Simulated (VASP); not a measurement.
# YSb (P6_3/mmc) in VASP: settings compared

YSb is run at these levels: PBE, r2SCAN; tasks: single point.

Program: VASP 6.6.1. These are calculated values, not measurements. Logs are shortened: lines on timing, memory, paths and dates and some standing lists are left out, and cuts for length are marked.

### 1 The cell of the first run

Symmetry: P6_3/mmc, No. 194, hexagonal system. The conventional cell has a = 5.274 Å, b = 5.274 Å, c = 6.135 Å, α = 90.00°, β = 90.00°, γ = 120.00°. Within 4.0 Å of Y (site symmetry -6m2) lie 5 Sb at 3.05 to 3.07 Å. Sb (site symmetry -6m2) has 5 Y at 3.05 to 3.07 Å within 4.0 Å.

### 2 Single point, PBE

INCAR reads:

```
PREC = Accurate
ENCUT = 500
EDIFF = 1E-6
ISMEAR = -1
SIGMA = 0.02
LREAL = False
LASPH = True
NELM = 120
ALGO = Normal
ISIF = 2
LWAVE = False
LCHARG = True
GGA = PE
LELF = True
LVHAR = True
NBANDS = 24
GGA_COMPAT = False
```

KPOINTS reads:

```
Automatic mesh
0
Gamma
  6 6 4
```

POSCAR reads:

```
YSb
1.0
    5.2741157929      0.0000000000      0.0000000000
   -2.6370578965      4.5675182591      0.0000000000
    0.0000000000      0.0000000000      6.1352054479
Y Sb
2 2
Direct
    0.3333333333      0.6666666667     -0.0624996549
    0.6666666667      0.3333333333      0.4375003451
    0.3333333333      0.6666666667      0.4374996549
    0.6666666667      0.3333333333      0.9374996549
```

Potentials or basis: VASP PAW PBE potentials, release 64 (Y_sv, Sb).

Started as:

```console
$ cat potpaw_PBE.64/Y_sv/POTCAR potpaw_PBE.64/Sb/POTCAR > POTCAR
$ mpirun -np 1 vasp_std > vasp.out
```

OUTCAR:

```text
PREC = Accurate
   ENCUT = 500
   EDIFF = 1E-6
   ISMEAR = -1
   LREAL = False
   LASPH = True
   NELM = 120
   ISIF = 2
   GGA = PE

 ion  position               nearest neighbor table
   1  0.333  0.667  0.938-   4 3.05   4 3.05   4 3.05   3 3.07   3 3.07   2 4.32   2 4.32   2 4.32
                             2 4.32   2 4.32   2 4.32
   2  0.667  0.333  0.438-   3 3.05   3 3.05   3 3.05   4 3.07   4 3.07   1 4.32   1 4.32   1 4.32
                             1 4.32   1 4.32   1 4.32
   3  0.333  0.667  0.437-   2 3.05   2 3.05   2 3.05   1 3.07   1 3.07
   4  0.667  0.333  0.937-   1 3.05   1 3.05   1 3.05   2 3.07   2 3.07

  LATTYP: Found a hexagonal cell.
 ALAT       =     5.2741157929
 C/A-ratio  =     1.1632671122

  Lattice vectors:

 A1 = (   5.2741157929,   0.0000000000,   0.0000000000)
 A2 = (  -2.6370578965,   4.5675182591,   0.0000000000)
 A3 = (   0.0000000000,   0.0000000000,   6.1352054479)

Analysis of symmetry for initial positions (statically):
=====================================================================
 Subroutine PRICEL returns:
 Original cell was already a primitive cell.

 Routine SETGRP: Setting up the symmetry group for a
 hexagonal supercell.

 Subroutine GETGRP returns: Found 24 space group operations
 (whereof  6 operations were pure point group operations)
 out of a pool of 24 trial point group operations.

The static configuration has the point symmetry C_3v.
 The point group associated with its full space group is D_6h.

Analysis of symmetry for dynamics (positions and initial velocities):
=====================================================================
 Subroutine PRICEL returns:
 Original cell was already a primitive cell.

 Routine SETGRP: Setting up the symmetry group for a
 hexagonal supercell.

 Subroutine GETGRP returns: Found 24 space group operations
 (whereof  6 operations were pure point group operations)
 out of a pool of 24 trial point group operations.

The dynamic configuration has the point symmetry C_3v.
 The point group associated with its full space group is D_6h.

 Subroutine INISYM returns: Found 24 space group operations
 (whereof  6 operations are pure point group operations),
 and found     1 'primitive' translations

----------------------------------------------------------------------------------------

                                     Primitive cell

  volume of cell :     147.7948

  direct lattice vectors                    reciprocal lattice vectors
     5.274115793  0.000000000  0.000000000     0.189605242  0.109468637  0.000000000
    -2.637057896  4.567518259  0.000000000     0.000000000  0.218937275  0.000000000
     0.000000000  0.000000000  6.135205448     0.000000000  0.000000000  0.162993727

  length of vectors
     5.274115793  5.274115793  6.135205448     0.218937275  0.218937275  0.162993727

  position of ions in fractional coordinates (direct lattice)
     0.333333333  0.666666667  0.937500345
     0.666666667  0.333333333  0.437500345
     0.333333333  0.666666667  0.437499655
     0.666666667  0.333333333  0.937499655

  ion indices of the primitive-cell ions
   primitive index   ion index
                 1           1
                 2           2
                 3           3
                 4           4

----------------------------------------------------------------------------------------

 KPOINTS: Automatic mesh

Automatic generation of k-mesh.
 Grid dimensions read from file:
 generate k-points for:    6    6    4

 Generating k-lattice:

  Cartesian coordinates                     Fractional coordinates (reciprocal lattice)
     0.031600874  0.018244773  0.000000000     0.166666667  0.000000000  0.000000000
     0.000000000  0.036489546  0.000000000     0.000000000  0.166666667  0.000000000
     0.000000000  0.000000000  0.040748432     0.000000000  0.000000000  0.250000000

  Length of vectors
     0.036489546  0.036489546  0.040748432

  Shift w.r.t. Gamma in fractional coordinates (k-lattice)
     0.000000000  0.000000000  0.000000000

 Subroutine IBZKPT returns following result:
 ===========================================

 Found     21 irreducible k-points:

 Following reciprocal coordinates:
            Coordinates               Weight
  0.000000  0.000000  0.000000      1.000000
  0.166667 -0.000000  0.000000      6.000000
  0.333333  0.000000  0.000000      6.000000
  0.500000 -0.000000  0.000000      3.000000
  0.166667  0.166667  0.000000      6.000000
  0.333333  0.166667  0.000000     12.000000
[... 13 lines left out ...]
  0.333333  0.166667  0.500000     12.000000
  0.333333  0.333333  0.500000      2.000000
   k-points           NKPTS =     21   k-points in BZ     NKDIM =     21   number of bands    NBANDS=     24
   number of dos      NEDOS =    301   number of ions     NIONS =      4
   total plane-waves  NPLWV =  76800
   dimension x,y,z NGX =    40 NGY =   40 NGZ =   48
   dimension x,y,z NGXF=    80 NGYF=   80 NGZF=   96
   ions per type =               2   2
   NGX,Y,Z   is equivalent  to a cutoff of  12.61, 12.61, 13.01 a.u.
   NGXF,Y,Z  is equivalent  to a cutoff of  25.22, 25.22, 26.01 a.u.
 SYSTEM =  unknown system
   PREC   = accura    normal or accurate (medium, high low for compatibility)
   ISTART =      0    job   : 0-new  1-cont  2-samecut
   ICHARG =      2    charge: 1-file 2-atom 10-const
   ISPIN  =      1    spin polarized calculation?
   LNONCOLLINEAR =      F non collinear calculations
   LSORBIT =      F    spin-orbit coupling
   LASPH  =      T    aspherical Exc in radial PAW
   ENCUT  =  500.0 eV  36.75 Ry    6.06 a.u.   9.62  9.62 11.19*2*pi/ulx,y,z
   NELM   =    120;   NELMIN=  2; NELMDL= -5     # of ELM steps
   EDIFF  = 0.1E-05   stopping-criterion for ELM
   LREAL  =      F    real-space projection
   EDIFFG = 0.1E-04   stopping-criterion for IOM
   NSW    =      0    number of steps for IOM
   IBRION =     -1    ionic relax: 0-MD 1-quasi-New 2-CG
   NFREE  =      0    steps in history (QN), initial steepest desc. (CG)
   ISIF   =      2    stress and relaxation
   ISYM   =      2    0-nonsym 1-usesym 2-fastsym
   POTIM  = 0.5000    time-step for ionic-motion
   TEBEG  =    0.0;   TEEND  =   0.0 temperature during run
   PSTRESS=    0.0 pullay stress
   NELECT =      32.0000    total number of electrons
   NUPDOWN=      -1.0000    fix difference up-down
   EMIN   =  10.00;   EMAX   =-10.00  energy-range for DOS
   EFERMI =   0.00;   METHOD = LEGACY
   ISMEAR =    -1;   SIGMA  =   0.02  broadening in eV -4-tet -1-fermi 0-gaus
   EFERMI_NEDOS =   21; number of points for ismear=-14 and -15
   IALGO  =     38    algorithm
   IMIX   =      4    mixing-type and parameters
     AMIX     =   0.40;   BMIX     =  1.00
     AMIX_MAG =   1.60;   BMIX_MAG =  1.00
  volume/ion in A,a.u.               =      36.95       249.34
  Fermi-wavevector in a.u.,A,eV,Ry     =   0.983041  1.857679 13.148267  0.966370
  Thomas-Fermi vector in A             =   2.114169
   LORBIT       =      0    0 simple, 1 ext, 2 COOP (PROOUT), +10 PAW based schemes
   GGA     = PE    functional components
   LHFCALC =     F    Hartree Fock is set to
   AEXX    =    0.0000 exact exchange contribution
   IVDW    =     0    specifies the selected vdW correction
   LEPSILON=     F    determine dielectric tensor
   LRPA    =     F    only Hartree local field effects (RPA)
 non-spin polarized calculation
  energy-cutoff  :      500.00
  volume of cell :      147.79
 maximum number of plane-waves:      3790
 NGX is ok and might be reduce to    40
   NGX = 19   NGY = 19   NGZ = 23

 number of electron      31.9999999 magnetization

 Free energy of the ion-electron system (eV)
  ---------------------------------------------------
  ext. energy  EPLUGINS =         0.00000000
  ---------------------------------------------------
  free energy    TOTEN  =       -24.86474673 eV

  energy without entropy =      -24.86431699  energy(sigma->0) =      -24.86453186

 E-fermi :   3.4524     XC(G=0):  -8.4757

 val. band max:        3.4513898782   @ k =   0.3333   0.3333   0.0000
 cond. band min:       3.6808850184   @ k =   0.3333   0.1667   0.0000
 fundamental gap:      0.2294951402
 Fermi energy:         3.4523681719

 k-point     1 :       0.0000    0.0000    0.0000
  band No.  band energies     occupation
      1     -39.6817      2.00000
      2     -39.6754      2.00000
      3     -19.6990      2.00000
      4     -19.6990      2.00000
      5     -19.6709      2.00000
      6     -19.6709      2.00000
[... 16 lines left out ...]
     23       6.2532      0.00000
     24       7.5855      0.00000

 k-point     2 :       0.1667   -0.0000    0.0000
  band No.  band energies     occupation
      1     -39.6812      2.00000
      2     -39.6757      2.00000
      3     -19.7015      2.00000
      4     -19.7009      2.00000
      5     -19.6758      2.00000
      6     -19.6708      2.00000
[... 16 lines left out ...]
     23       6.6759      0.00000
     24       6.8729      0.00000

 k-point     3 :       0.3333    0.0000    0.0000
  band No.  band energies     occupation
      1     -39.6801      2.00000
      2     -39.6765      2.00000
      3     -19.7063      2.00000
      4     -19.7047      2.00000
      5     -19.6859      2.00000
      6     -19.6707      2.00000
[... 16 lines left out ...]
     23       6.5560      0.00000
     24       6.6655      0.00000
[... 433 lines left out ...]
 k-point    20 :       0.3333    0.1667    0.5000
  band No.  band energies     occupation
      1     -39.6784      2.00000
      2     -39.6784      2.00000
      3     -19.7122      2.00000
      4     -19.7122      2.00000
      5     -19.6898      2.00000
      6     -19.6898      2.00000
[... 16 lines left out ...]
     23       6.5998      0.00000
     24       6.5998      0.00000

 k-point    21 :       0.3333    0.3333    0.5000
  band No.  band energies     occupation
      1     -39.6783      2.00000
      2     -39.6783      2.00000
      3     -19.7139      2.00000
      4     -19.7139      2.00000
      5     -19.6918      2.00000
      6     -19.6918      2.00000
[... 16 lines left out ...]
     23       6.4748      0.00000
     24       6.4748      0.00000

------------------------ aborting loop because EDIFF is reached ----------------------------------------

  FORCE on cell =-STRESS in cart. coord.  units (eV):
  Direction    XX          YY          ZZ          XY          YZ          ZX
  --------------------------------------------------------------------------------------
  -------------------------------------------------------------------------------------
  Total        0.2661147      0.2661147      0.0189836     -0.0000000     -0.0000000     -0.0000000
  in kB        2.8848310      2.8848310      0.2057924     -0.0000000     -0.0000000     -0.0000000
  external PRESSURE =       1.9918181 kB  Pullay stress =       0.0000000 kB

 VOLUME and BASIS-vectors are now :
 -----------------------------------------------------------------------------
  energy-cutoff  :      500.00
  volume of cell :      147.79
      direct lattice vectors                 reciprocal lattice vectors
     5.274115793  0.000000000  0.000000000     0.189605242  0.109468637  0.000000000
    -2.637057896  4.567518259  0.000000000     0.000000000  0.218937275  0.000000000
     0.000000000  0.000000000  6.135205448     0.000000000  0.000000000  0.162993727

 POSITION                                       TOTAL-FORCE (eV/Angst)
 -----------------------------------------------------------------------------------
     -0.00000      3.04501      5.75176         0.000000     -0.000000     -0.000000
      2.63706      1.52251      2.68415        -0.000000      0.000000      0.000000
     -0.00000      3.04501      2.68415        -0.000000      0.000000      0.000000
      2.63706      1.52251      5.75175         0.000000     -0.000000      0.000000
 -----------------------------------------------------------------------------------
    total drift:                               -0.000000      0.000000      0.000899

  FREE ENERGIE OF THE ION-ELECTRON SYSTEM (eV)
  ---------------------------------------------------
  free  energy   TOTEN  =       -24.8647467291 eV

  energy  without entropy=      -24.8643169949  energy(sigma->0) =      -24.86453186
```

Run time: 97 s. Hardware: 1 thread of Intel Xeon (Emerald Rapids), shared host; peak memory 0.3 GiB.

Results:

| Quantity | Value |
| --- | --- |
| Free energy | -24.8647 eV |
| Pressure | 0.2 GPa |
| Band gap on the k mesh | zero (bands 16 and 17 overlap by 0.71 eV) |

Stress tensor (GPa, compression positive):
```
0.29 0.00 0.00
0.00 0.29 0.00
0.00 0.00 0.02
```

Caveat: the structure was generated, so it needn't be the stable form of YSb; spin-orbit coupling is left out, which moves the levels of the heavy elements.

### 3 Single point, PBE

INCAR reads:

```
SYSTEM = YSb
PREC     = Accurate       ! precision mode
ENCUT    = 500            ! plane-wave cutoff, eV
EDIFF    = 1E-6           ! SCF threshold, eV
ISMEAR   = -1             ! smearing method
SIGMA    = 0.02           ! smearing width, eV
LREAL    = .FALSE.        ! projectors in reciprocal space
LASPH    = .TRUE.         ! aspherical terms in the spheres
NELM     = 120            ! most SCF steps
ALGO     = Normal         ! electronic algorithm
ISIF     = 2              ! what is computed and relaxed
LWAVE    = .FALSE.        ! write WAVECAR
LCHARG   = .FALSE.        ! write CHGCAR
GGA      = PE             ! functional
NBANDS   = 24             ! bands
GGA_COMPAT= .FALSE.
```

KPOINTS reads:

```
regular mesh
0
G
  6 6 4
  0 0 0
```

POSCAR is that of step 2.

Potentials or basis: VASP PAW PBE potentials, release 64 (Y_sv, Sb).

Started as:

```console
$ cat potpaw_PBE.64/Y_sv/POTCAR potpaw_PBE.64/Sb/POTCAR > POTCAR
$ mpirun -np 1 vasp_std > vasp.out
```

OUTCAR:

```text
SYSTEM = YSb
   PREC = Accurate
   ENCUT = 500
   EDIFF = 1E-6
   ISMEAR = -1
   LREAL = .FALSE.
   LASPH = .TRUE.
   NELM = 120
   ISIF = 2
   GGA = PE

 ion  position               nearest neighbor table
   1  0.333  0.667  0.938-   4 3.05   4 3.05   4 3.05   3 3.07   3 3.07   2 4.32   2 4.32   2 4.32
                             2 4.32   2 4.32   2 4.32
   2  0.667  0.333  0.438-   3 3.05   3 3.05   3 3.05   4 3.07   4 3.07   1 4.32   1 4.32   1 4.32
                             1 4.32   1 4.32   1 4.32
   3  0.333  0.667  0.437-   2 3.05   2 3.05   2 3.05   1 3.07   1 3.07
   4  0.667  0.333  0.937-   1 3.05   1 3.05   1 3.05   2 3.07   2 3.07

[... 765 lines left out ...]
  -------------------------------------------------------------------------------------
  Total        0.2661147      0.2661147      0.0189836     -0.0000000     -0.0000000     -0.0000000
  in kB        2.8848310      2.8848310      0.2057924     -0.0000000     -0.0000000     -0.0000000
  external PRESSURE =       1.9918181 kB  Pullay stress =       0.0000000 kB

 VOLUME and BASIS-vectors are now :
 -----------------------------------------------------------------------------
  energy-cutoff  :      500.00
  volume of cell :      147.79
      direct lattice vectors                 reciprocal lattice vectors
     5.274115793  0.000000000  0.000000000     0.189605242  0.109468637  0.000000000
    -2.637057896  4.567518259  0.000000000     0.000000000  0.218937275  0.000000000
     0.000000000  0.000000000  6.135205448     0.000000000  0.000000000  0.162993727

 POSITION                                       TOTAL-FORCE (eV/Angst)
 -----------------------------------------------------------------------------------
     -0.00000      3.04501      5.75176         0.000000     -0.000000     -0.000000
      2.63706      1.52251      2.68415        -0.000000      0.000000      0.000000
     -0.00000      3.04501      2.68415        -0.000000      0.000000      0.000000
      2.63706      1.52251      5.75175         0.000000     -0.000000      0.000000
 -----------------------------------------------------------------------------------
    total drift:                               -0.000000      0.000000      0.000899

  FREE ENERGIE OF THE ION-ELECTRON SYSTEM (eV)
  ---------------------------------------------------
  free  energy   TOTEN  =       -24.8647467291 eV

  energy  without entropy=      -24.8643169949  energy(sigma->0) =      -24.86453186
```

OSZICAR:

```text
N       E                     dE             d eps       ncg     rms          rms(c)
DAV:   1     0.162766766453E+03    0.16277E+03   -0.13507E+04  1024   0.112E+03
DAV:   2    -0.118310829499E+02   -0.17460E+03   -0.16606E+03  1208   0.274E+02
DAV:   3    -0.255391973038E+02   -0.13708E+02   -0.13541E+02  1672   0.528E+01
DAV:   4    -0.267527434901E+02   -0.12135E+01   -0.12097E+01  1696   0.139E+01
DAV:   5    -0.267781132236E+02   -0.25370E-01   -0.25353E-01  1440   0.194E+00    0.332E+01
DAV:   6    -0.249791903495E+02    0.17989E+01   -0.37472E+00  1248   0.717E+00    0.231E+01
DAV:   7    -0.250104767636E+02   -0.31286E-01   -0.37119E+00  1536   0.691E+00    0.518E+00
DAV:   8    -0.248876251650E+02    0.12285E+00   -0.15858E+00  1128   0.497E+00    0.160E+00
DAV:   9    -0.248634235228E+02    0.24202E-01   -0.15576E-01  1192   0.172E+00    0.358E-01
DAV:  10    -0.248649449415E+02   -0.15214E-02   -0.13009E-02  1528   0.471E-01    0.554E-01
DAV:  11    -0.248646141286E+02    0.33081E-03   -0.35333E-03  1376   0.274E-01    0.100E-01
DAV:  12    -0.248647111844E+02   -0.97056E-04   -0.32541E-04  1536   0.795E-02    0.355E-02
DAV:  13    -0.248647442393E+02   -0.33055E-04   -0.10589E-04  1256   0.442E-02    0.303E-02
DAV:  14    -0.248647459418E+02   -0.17025E-05   -0.74331E-06  1272   0.106E-02    0.898E-03
DAV:  15    -0.248647467291E+02   -0.78728E-06   -0.22158E-06  1080   0.570E-03
   1 F= -.24864747E+02 E0= -.24864532E+02  d E =-.429734E-03
```

stdout:

```text
POSCAR found type information on POSCAR Y Sb
 POSCAR found :  2 types and       4 ions
 scaLAPACK will be used
 LDA part: xc-table for (Slater+PW92), standard interpolation
 POSCAR, INCAR and KPOINTS ok, starting setup
 FFT: planning ... GRIDC
 FFT: planning ... GRID_SOFT
 FFT: planning ... GRID
 WAVECAR not read
 entering main loop
```

It took 1.7 min on 1 thread of Intel Xeon (Emerald Rapids), shared host; peak memory 0.3 GiB.

What came out:

```
Free energy            : -24.8647 eV
Pressure               : 0.2 GPa
Band gap on the k mesh : zero (bands 16 and 17 overlap by 0.71 eV)
```

Caveat: the structure was generated, so it needn't be the stable form of YSb; spin-orbit coupling is left out, which moves the levels of the heavy elements.

### 4 Single point, r2SCAN

POSCAR is that of step 3.

INCAR.step1 reads:

```
PREC = Accurate
ENCUT = 550
ISMEAR = -1
SIGMA = 0.02
LREAL = False
LASPH = True
NELM = 120
NBANDS = 24
GGA = PE
ALGO = Normal
EDIFF = 1E-5
LWAVE = True
LCHARG = False
GGA_COMPAT = False
```

INCAR.step2 reads:

```
PREC = Accurate
ENCUT = 550
EDIFF = 1E-6
ISMEAR = -1
SIGMA = 0.02
LREAL = False
LASPH = True
NELM = 120
ALGO = Normal
ISIF = 2
LWAVE = False
LCHARG = False
METAGGA = R2SCAN
LMIXTAU = True
NBANDS = 24
ISTART = 1
GGA_COMPAT = False
```

KPOINTS reads:

```
Automatic mesh
0
Gamma
  6 6 4
```

Started as:

```console
$ cat potpaw_PBE.64/Y_sv/POTCAR potpaw_PBE.64/Sb/POTCAR > POTCAR
$ cp INCAR.step1 INCAR
$ mpirun -np 1 vasp_std > vasp.out
$ cp INCAR.step2 INCAR
$ mpirun -np 1 vasp_std > vasp.out
```

It took 6.3 min on 1 thread of Intel Xeon (Emerald Rapids), shared host; peak memory 0.34 GiB.

It converged, with:

```yaml
Free_energy: -96.5884 eV
Pressure: 0.1 GPa
Band_gap_on_the_k_mesh: zero (bands 16 and 17 overlap by 0.45 eV)
```

Levels at points of the mesh, in eV from the Fermi level:
| k point | band 12 | band 13 | band 14 | band 15 | band 16 | band 17 | band 18 | band 19 | band 20 | band 21 |
| --- | --- | --- | --- | --- | --- | --- | --- | --- | --- | --- |
| (0.00, 0.00, 0.00) | -2.32 | -2.32 | -1.81 | -1.81 | 0.45 | 0.94 | 0.94 | 1.45 | 2.81 | 2.81 |
| (0.50, 0.00, 0.00) | -2.20 | -2.15 | -2.01 | -1.61 | -0.66 | 0.48 | 1.08 | 2.04 | 2.12 | 2.20 |
| (0.00, 0.00, 0.50) | -2.73 | -2.26 | -2.26 | -2.26 | -2.26 | 2.49 | 2.49 | 2.49 | 2.49 | 2.60 |
| (0.50, 0.00, 0.50) | -3.75 | -1.85 | -1.85 | -1.82 | -1.82 | 1.42 | 1.42 | 2.16 | 2.16 | 3.03 |

Caveat: the structure was generated, so it needn't be the stable form of YSb; semilocal functionals underestimate gaps, and a narrow one can read as zero; the PAW data sets were made with another functional, which shifts forces and pressure a little; spin-orbit coupling is left out, which moves the levels of the heavy elements.

The gap in the log of VASP goes by the Fermi energy; the results here count the filled bands.